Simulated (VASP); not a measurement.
Computed with PBE GGA, VASP's PBE PAW potentials (set 64) (plane waves; VASP).

VASP input:

KPOINTS:
```
Regular mesh
0
Gamma
  7 7 1
0 0 0
```

File POSCAR:
```
Na(100) slab
1
    4.1889294526     0.0000000000     0.0000000000
    0.0000000000     4.1889294526     0.0000000000
    0.0000000000     0.0000000000    31.5054694041
Na
8
Direct
  0.5000000000   0.0000000000   0.2673220000
  0.0000000000   0.5000000000   0.3338010000
  0.5000000000   0.0000000000   0.4002810000
  0.0000000000   0.5000000000   0.4667600000
  0.5000000000   0.0000000000   0.5332400000
  0.0000000000   0.5000000000   0.5997190000
  0.5000000000   0.0000000000   0.6661990000
  0.0000000000   0.5000000000   0.7326780000
```

INCAR:
```
SYSTEM = Na(100) slab
PREC = Normal; ENCUT = 400; LREAL = .False.
LASPH = .True.
EDIFF = 1E-6; NELM = 100; NELMIN = 4
ALGO = Normal
ISMEAR = 1; SIGMA = 0.1
GGA = PE
LWAVE = .False.; LCHARG = .False.; LORBIT = 11
LVHAR = .True.
DIPOL = 0.5 0.5 0.5
LDIPOL = .True.; IDIPOL = 3
```

POTCAR, in this order: Na_pv (PBE.64 set). Program: vasp_std. Read from the step before: WAVECAR.

### Question
Estimate the energy per atom (σ→0), band gap (on the k-mesh).

### Answer

```json
{
  "energy per atom (σ→0)": "-1.244 eV/atom",
  "band gap (on the k-mesh)": "none (metal, semimetal or under 0.01 eV)"
}
```

OSZICAR:
```
       N       E                     dE             d eps       ncg     rms          rms(c)
DAV:   1    -0.994746423066E+01   -0.99475E+01   -0.21320E-06   466   0.338E-03    0.783E-04
DAV:   2    -0.994746423006E+01    0.60481E-09   -0.74293E-06   461   0.122E-02    0.806E-04
DAV:   3    -0.994746398959E+01    0.24046E-06   -0.18609E-06   474   0.756E-03    0.459E-05
DAV:   4    -0.994746398897E+01    0.62118E-09   -0.84909E-09   338   0.124E-03
   1 F= -.99474640E+01 E0= -.99484528E+01  d E =0.296643E-02
```

The cell is a thin slab with vacuum, built from Na (bcc): (100) face.
